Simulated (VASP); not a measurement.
# TaNi3 in VASP: single point with r2SCAN

Aim: the single point of TaNi3 with r2SCAN.

All numbers are computed with VASP 6.6.1; they aren't measurements. Logs are shortened: lines on timing, memory, paths and dates and some standing lists are left out, and cuts for length are marked.

## (1) The structure

The cell holds a slab with vacuum, 4 atoms: a = 4.392 Å, b = 3.513 Å, c = 19.215 Å, α = 90.00°, β = 90.00°, γ = 66.51°.

The cell was built by a generator and needn't be a form met in nature.

## (2) Single point, r2SCAN

File POSCAR:

```
TaNi3
1.0
   -4.3922420000      0.0000000000      0.0000000000
   -1.4003850000      3.2218690000      0.0000000000
    0.0000000000      0.0000000000    -19.2154541700
Ni Ta
3 1
Direct
    0.3534720000      0.8400080000      0.5137679600
    0.1609850000      0.4491530000      0.4423522800
    0.9361480000      0.5335480000      0.5576477200
    0.7772800000      0.1174550000      0.4704836200
```

File INCAR.step1:

```
SYSTEM = TaNi3
PREC = Accurate
ENCUT = 520
ISMEAR = -5
SIGMA = 0.1
LREAL = .FALSE.
LASPH = .TRUE.
NELM = 100
LMAXMIX = 4
LDIPOL = .TRUE.
IDIPOL = 3
DIPOL = 0.5 0.5 0.496
NBANDS = 28
EFIELD = -0.293
GGA = PE
ALGO = Normal
EDIFF = 1E-4
LWAVE = .TRUE.
LCHARG = .FALSE.
```

File INCAR.step2:

```
SYSTEM = TaNi3
PREC = Accurate
ENCUT = 520
EDIFF = 1E-6
ISMEAR = -1
SIGMA = 0.1
LREAL = .FALSE.
LASPH = .TRUE.
NELM = 100
ALGO = Normal
ISIF = 2
LWAVE = .FALSE.
LCHARG = .FALSE.
LMAXMIX = 4
LDIPOL = .TRUE.
IDIPOL = 3
DIPOL = 0.5 0.5 0.496
METAGGA = R2SCAN
LMIXTAU = .TRUE.
LORBIT = 11
NBANDS = 28
EFIELD = -0.293
ISTART = 1
```

File KPOINTS:

```
Automatic mesh
0
Gamma
  5 6 1
  0.5 0 0
```

Potentials or basis: VASP PAW PBE potentials, release 64 (Ni, Ta_pv).

Command:

```bash
$ cat potpaw_PBE.64/Ni/POTCAR potpaw_PBE.64/Ta_pv/POTCAR > POTCAR
$ cp INCAR.step1 INCAR
$ mpirun -np 1 vasp_std > vasp.out
$ cp INCAR.step2 INCAR
$ mpirun -np 1 vasp_std > vasp.out
```

OUTCAR:

```text
SYSTEM = TaNi3
   PREC = Accurate
   ENCUT = 520
   EDIFF = 1E-6
   ISMEAR = -1
   LREAL = .FALSE.
   LASPH = .TRUE.
   NELM = 100
   ISIF = 2
   METAGGA = R2SCAN
   LORBIT = 11
   ISTART = 1

 ion  position               nearest neighbor table
   1  0.353  0.840  0.514-   2 2.33   2 2.39   4 2.47   3 2.49   3 2.54   4 2.56   3 2.61   4 2.61

   2  0.161  0.449  0.442-   1 2.33   4 2.34   1 2.39   3 2.40   4 2.46   4 2.54
   3  0.936  0.534  0.558-   2 2.40   1 2.49   4 2.50   4 2.52   1 2.54   1 2.61
   4  0.777  0.117  0.470-   2 2.34   2 2.46   1 2.47   3 2.50   3 2.52   2 2.54   1 2.56   1 2.61

  LATTYP: Found a simple monoclinic cell.
 ALAT       =     3.5130496725
 B/A-ratio  =     5.4697359734
 C/A-ratio  =     1.2502647015
 COS(beta)  =    -0.3986237402

  Lattice vectors:

 A1 = (  -1.4003850000,   3.2218690000,   0.0000000000)
 A2 = (   0.0000000000,   0.0000000000,  19.2154541700)
 A3 = (   4.3922420000,   0.0000000000,   0.0000000000)

Analysis of symmetry for initial positions (statically):
=====================================================================
 Subroutine PRICEL returns:
 Original cell was already a primitive cell.

 Routine SETGRP: Setting up the symmetry group for a
 simple monoclinic supercell.

 Subroutine GETGRP returns: Found  1 space group operations
 (whereof  1 operations were pure point group operations)
 out of a pool of  4 trial point group operations.

The static configuration has the point symmetry C_1 .

Analysis of symmetry for dynamics (positions and initial velocities):
=====================================================================
 An external electric field (EFIELD) may reduce the allowed symmetry operations
 Subroutine PRICEL returns:
 Original cell was already a primitive cell.

 Routine SETGRP: Setting up the symmetry group for a
 simple monoclinic supercell.

 Subroutine GETGRP returns: Found  1 space group operations
 (whereof  1 operations were pure point group operations)
 out of a pool of  4 trial point group operations.

The dynamic configuration has the point symmetry C_1 .

 Subroutine INISYM returns: Found  1 space group operations
 (whereof  1 operations are pure point group operations),
 and found     1 'primitive' translations

----------------------------------------------------------------------------------------

                                     Primitive cell

  volume of cell :     271.9223

  direct lattice vectors                    reciprocal lattice vectors
    -4.392242000  0.000000000  0.000000000    -0.227674158 -0.098958547  0.000000000
    -1.400385000  3.221869000  0.000000000     0.000000000  0.310378852  0.000000000
     0.000000000  0.000000000-19.215454170     0.000000000  0.000000000 -0.052041445

  length of vectors
     4.392242000  3.513049672 19.215454170     0.248250511  0.310378852  0.052041445

  position of ions in fractional coordinates (direct lattice)
     0.353472000  0.840008000  0.513767960
     0.160985000  0.449153000  0.442352280
     0.936148000  0.533548000  0.557647720
     0.777280000  0.117455000  0.470483620

  ion indices of the primitive-cell ions
   primitive index   ion index
                 1           1
                 2           2
                 3           3
                 4           4

----------------------------------------------------------------------------------------

 KPOINTS: Automatic mesh

Automatic generation of k-mesh.
 Grid dimensions read from file:
 generate k-points for:    5    6    1

 Generating k-lattice:

  Cartesian coordinates                     Fractional coordinates (reciprocal lattice)
    -0.045534832 -0.019791709  0.000000000     0.200000000  0.000000000  0.000000000
     0.000000000  0.051729809  0.000000000     0.000000000  0.166666667  0.000000000
     0.000000000  0.000000000 -0.052041445     0.000000000  0.000000000  1.000000000

  Length of vectors
     0.049650102  0.051729809  0.052041445

  Shift w.r.t. Gamma in fractional coordinates (k-lattice)
     0.500000000  0.000000000  0.000000000

 Subroutine IBZKPT returns following result:
 ===========================================

 Found     16 irreducible k-points:

 Following reciprocal coordinates:
            Coordinates               Weight
  0.100000 -0.000000  0.000000      2.000000
  0.300000  0.000000  0.000000      2.000000
  0.500000  0.000000  0.000000      1.000000
  0.100000  0.166667  0.000000      2.000000
  0.300000  0.166667  0.000000      2.000000
  0.500000  0.166667  0.000000      2.000000
[... 8 lines left out ...]
  0.300000  0.500000  0.000000      2.000000
  0.500000  0.500000  0.000000      1.000000
   k-points           NKPTS =     16   k-points in BZ     NKDIM =     16   number of bands    NBANDS=     28
   number of dos      NEDOS =    301   number of ions     NIONS =      4
   total plane-waves  NPLWV = 145152
   dimension x,y,z NGX =    36 NGY =   28 NGZ =  144
   dimension x,y,z NGXF=    72 NGYF=   56 NGZF=  288
   ions per type =               3   1
   NGX,Y,Z   is equivalent  to a cutoff of  13.63, 13.25, 12.46 a.u.
   NGXF,Y,Z  is equivalent  to a cutoff of  27.25, 26.50, 24.92 a.u.
 SYSTEM =  TaNi3
   PREC   = accura    normal or accurate (medium, high low for compatibility)
   ISTART =      1    job   : 0-new  1-cont  2-samecut
   ICHARG =      0    charge: 1-file 2-atom 10-const
   ISPIN  =      1    spin polarized calculation?
   LNONCOLLINEAR =      F non collinear calculations
   LSORBIT =      F    spin-orbit coupling
   LASPH  =      T    aspherical Exc in radial PAW
   ENCUT  =  520.0 eV  38.22 Ry    6.18 a.u.   8.17  6.53 35.73*2*pi/ulx,y,z
   NELM   =    100;   NELMIN=  2; NELMDL=  0     # of ELM steps
   EDIFF  = 0.1E-05   stopping-criterion for ELM
   LREAL  =      F    real-space projection
   EDIFFG = 0.1E-04   stopping-criterion for IOM
   NSW    =      0    number of steps for IOM
   IBRION =     -1    ionic relax: 0-MD 1-quasi-New 2-CG
   NFREE  =      0    steps in history (QN), initial steepest desc. (CG)
   ISIF   =      2    stress and relaxation
   ISYM   =      2    0-nonsym 1-usesym 2-fastsym
   POTIM  = 0.5000    time-step for ionic-motion
   TEBEG  =    0.0;   TEEND  =   0.0 temperature during run
   PSTRESS=    0.0 pullay stress
   NELECT =      41.0000    total number of electrons
   NUPDOWN=      -1.0000    fix difference up-down
   EMIN   =  10.00;   EMAX   =-10.00  energy-range for DOS
   EFERMI =   0.00;   METHOD = LEGACY
   ISMEAR =    -1;   SIGMA  =   0.10  broadening in eV -4-tet -1-fermi 0-gaus
   EFERMI_NEDOS =   21; number of points for ismear=-14 and -15
   IALGO  =     38    algorithm
   IMIX   =      4    mixing-type and parameters
     AMIX     =   0.40;   BMIX     =  1.00
     AMIX_MAG =   1.60;   BMIX_MAG =  1.00
  volume/ion in A,a.u.               =      67.98       458.76
  Fermi-wavevector in a.u.,A,eV,Ry     =   0.871340  1.646595 10.330007  0.759234
  Thomas-Fermi vector in A             =   1.990434
   LORBIT       =     11    0 simple, 1 ext, 2 COOP (PROOUT), +10 PAW based schemes
   METAGGA = R2SCAN    functional components
   LHFCALC =     F    Hartree Fock is set to
   AEXX    =    0.0000 exact exchange contribution
   IVDW    =     0    specifies the selected vdW correction
   LEPSILON=     F    determine dielectric tensor
   LRPA    =     F    only Hartree local field effects (RPA)
 non-spin polarized calculation
  energy-cutoff  :      520.00
  volume of cell :      271.92
 maximum number of plane-waves:      7363
 NGX is ok and might be reduce to    36
   NGX = 17   NGY = 13   NGZ = 71

 number of electron      41.0000009 magnetization

 dipolmoment           0.000000      0.000000      0.155421 electrons x Angstroem

 Free energy of the ion-electron system (eV)
  ---------------------------------------------------
  ext. energy  EPLUGINS =         0.00000000
  ---------------------------------------------------
  free energy    TOTEN  =       -80.23377151 eV

  energy without entropy =      -80.05076199  energy(sigma->0) =      -80.14226675

 E-fermi :  -2.2861     XC(G=0):  -3.5704

 val. band max:       -2.2897439357   @ k =   0.1000   0.1667   0.0000
 cond. band min:      -2.2655531766   @ k =  -0.1000   0.1667   0.0000
 fundamental gap:      0.0241907591
 Fermi energy:        -2.2861335586

 k-point     1 :       0.1000   -0.0000    0.0000
  band No.  band energies     occupation
      1     -38.3188      2.00000
      2     -38.1668      2.00000
      3     -38.1419      2.00000
      4      -9.6239      2.00000
      5      -6.4447      2.00000
      6      -5.8851      2.00000
[... 20 lines left out ...]
     27       1.6624      0.00000
     28       1.8606      0.00000

 k-point     2 :       0.3000    0.0000    0.0000
  band No.  band energies     occupation
      1     -38.3171      2.00000
      2     -38.1727      2.00000
      3     -38.1457      2.00000
      4      -8.7224      2.00000
      5      -6.6891      2.00000
      6      -6.1423      2.00000
[... 20 lines left out ...]
     27       1.6695      0.00000
     28       2.5660      0.00000

 k-point     3 :       0.5000    0.0000    0.0000
  band No.  band energies     occupation
      1     -38.3161      2.00000
      2     -38.1773      2.00000
      3     -38.1470      2.00000
      4      -7.6519      2.00000
      5      -7.0353      2.00000
      6      -6.3510      2.00000
[... 368 lines left out ...]
      3     -38.1480      2.00000
      4      -6.9878      2.00000
      5      -6.5063      2.00000
      6      -5.8728      2.00000
[... 20 lines left out ...]
     27       1.7689      0.00000
     28       2.3643      0.00000

 k-point    16 :       0.5000    0.5000    0.0000
  band No.  band energies     occupation
      1     -38.3078      2.00000
      2     -38.2681      2.00000
      3     -38.1481      2.00000
      4      -7.0297      2.00000
      5      -6.5464      2.00000
      6      -5.7064      2.00000
[... 20 lines left out ...]
     27       1.6540      0.00000
     28       1.9754      0.00000

------------------------ aborting loop because EDIFF is reached ----------------------------------------

 vacuum level on the upper side and lower side of the slab       (xc-potential included)         1.731        -1.808

  FORCE on cell =-STRESS in cart. coord.  units (eV):
  Direction    XX          YY          ZZ          XY          YZ          ZX
  --------------------------------------------------------------------------------------
  -------------------------------------------------------------------------------------
  Total       -0.3607492     -1.6959533      0.1319695      1.3550287     -0.4525674      0.3723670
  in kB       -2.1255491     -9.9926271      0.7775699      7.9838853     -2.6665456      2.1940018
  external PRESSURE =      -3.7802021 kB  Pullay stress =       0.0000000 kB

 VOLUME and BASIS-vectors are now :
 -----------------------------------------------------------------------------
  energy-cutoff  :      520.00
  volume of cell :      271.92
      direct lattice vectors                 reciprocal lattice vectors
    -4.392242000  0.000000000  0.000000000    -0.227674158 -0.098958547  0.000000000
    -1.400385000  3.221869000  0.000000000     0.000000000  0.310378852  0.000000000
     0.000000000  0.000000000-19.215454170     0.000000000  0.000000000 -0.052041445

 POSITION                                       TOTAL-FORCE (eV/Angst)
 -----------------------------------------------------------------------------------
     -2.72887      2.70640     -9.87228        -0.788019     -0.238066     -0.418824
     -1.33607      1.44711     -8.50000        -0.172797     -0.784357      0.663114
     -4.85896      1.71902    -10.71545         0.113684      0.134154      0.327779
     -3.57848      0.37842     -9.04056         0.847131      0.888269     -0.572068
 -----------------------------------------------------------------------------------
    total drift:                               -0.000604      0.001066     -0.003571

  FREE ENERGIE OF THE ION-ELECTRON SYSTEM (eV)
  ---------------------------------------------------
  free  energy   TOTEN  =       -80.2337715103 eV

  energy  without entropy=      -80.0507619878  energy(sigma->0) =      -80.14226675

 vacuum level on the upper side and lower side of the slab         4.166         0.683

 total charge

# of ion       s       p       d       tot
------------------------------------------
    1        0.567   0.459   8.395   9.421
    2        0.601   0.441   8.453   9.495
    3        0.523   0.288   8.421   9.232
    4        0.423   6.159   2.296   8.878
--------------------------------------------------
tot          2.114   7.348  27.565  37.026
```

Wall time 10 min (1 thread of Intel Xeon Platinum 8488C (Sapphire Rapids), shared host); peak memory 0.46 GiB.

Results:

- Free energy: -80.2338 eV
- Largest force: 1.354 eV/Å
- Band gap on the k mesh: none (metal or under the smearing width)
- Valence electrons inside the program's atomic spheres: Ni 9.42, 9.49, 9.23; Ta 8.88

Forces in eV/Å, atoms in the order of the input:
```
Ni  -0.788 -0.238 -0.419
Ni  -0.173 -0.784  0.663
Ni   0.114  0.134  0.328
Ta   0.847  0.888 -0.572
```

Caveat: the PAW data sets were made with another functional, which shifts forces and pressure a little; tetrahedron occupations give inexact forces and stress in metals.
